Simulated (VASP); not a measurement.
Given:

```
CELL_PARAMETERS angstrom
      4.13159     0.00000     0.00000
      0.00000     4.13159     0.00000
      0.00000     0.00000     4.13159
ATOMIC_POSITIONS crystal
  K  0.00000 0.00000 0.00000
  V  0.50000 0.50000 0.50000
  F  0.00000 0.50000 0.50000
  F  0.50000 0.00000 0.50000
  F  0.50000 0.50000 0.00000
```

These are r2SCAN meta-GGA, VASP's PBE PAW potentials (set 64) (plane waves; VASP) values and carry that method's errors. Numerical set-up: 520 eV cut-off, 6×6×6 Γ-centred mesh, tetrahedra with Blöchl corrections, potentials K_sv V_sv F.

The cores are frozen, which limits the accuracy of field gradients. The run has a spin-polarised start (2.7 μB on V). With one V per cell the order is ferromagnetic, whereas real KVF3 is an antiferromagnet at low temperature. Other spin orders were not tried in this run.

Problem. Give the principal components of the electric field gradient (V/Å²) and the asymmetry η at each nucleus.

Solution. 
```
atom    Vxx    Vyy   Vzz     η
----  -----  -----  ----  ----
K1      0.0    0.0   0.0     -
V2      0.0    0.0   0.0     -
F3    -34.6  -34.6  69.3  0.00
F4    -34.6  -34.6  69.3  0.00
F5    -34.6  -34.6  69.3  0.00
```

The structure comes from a computed database's KVF3 entry (Pm-3m); how it stands against other phases isn't given here. It was relaxed first.
